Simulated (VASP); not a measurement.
VASP input:

**INCAR**
```
SYSTEM = ZrC
PREC = Accurate
ENCUT = 600
EDIFF = 1E-7
NELM = 100
ALGO = Normal
LREAL = .FALSE.
LASPH = .TRUE.
ISMEAR = 1
SIGMA = 0.1
GGA = PE
LMAXMIX = 4
LWAVE = .FALSE.
LCHARG = .FALSE.
ISIF = 2
```

File POSCAR:
```
ZrC
1
    0.0000000000     2.3319254682     2.3554802709
    2.3554802709     0.0000000000     2.3554802709
    2.3554802709     2.3319254682     0.0000000000
Zr C
1 1
Direct
  0.0000000000   0.0000000000   0.0000000000
  0.5000000000   0.5000000000   0.5000000000
```

### KPOINTS
```
Regular mesh
0
gamma
 12 12 12
```

POTCAR, in this order: Zr_sv C (PBE.64 set). Program: vasp_std.

Translate this PBE calculation to the unnamed code.

One equivalent input (not run):
Unnamed-code input:
```yaml
crystal:
  lattice:
    - [0.0000000, 2.3319255, 2.3554803]
    - [2.3554803, 0.0000000, 2.3554803]
    - [2.3554803, 2.3319255, 0.0000000]
  atoms:
    - { symbol: Zr, position: [0.0000000, 0.0000000, 0.0000000] }
    - { symbol: C, position: [0.5000000, 0.5000000, 0.5000000] }
kpoints:
  mp_grid: { grid: [12, 12, 12] }
hamiltonian:
  xc: pbe
  pseudopotentials: { kind: paw }
scf:
  occupations: { method: methfessel_paxton, width: 0.1 }
  max_iter: 100
output: { forces: true, stress: true, eigenvalues: true }
```
Limits of the translation: each code has its own PAW files, so the cut-off isn't converted (ENCUT is set for VASP's; basis.ecutwfc is left out, and the unnamed code then takes the one that its files recommend); the unnamed code stops its SCF on the density residual and VASP on the energy change (EDIFF).

The compound is ZrC in the rock salt structure. This cell was strained or had an atom moved on purpose.
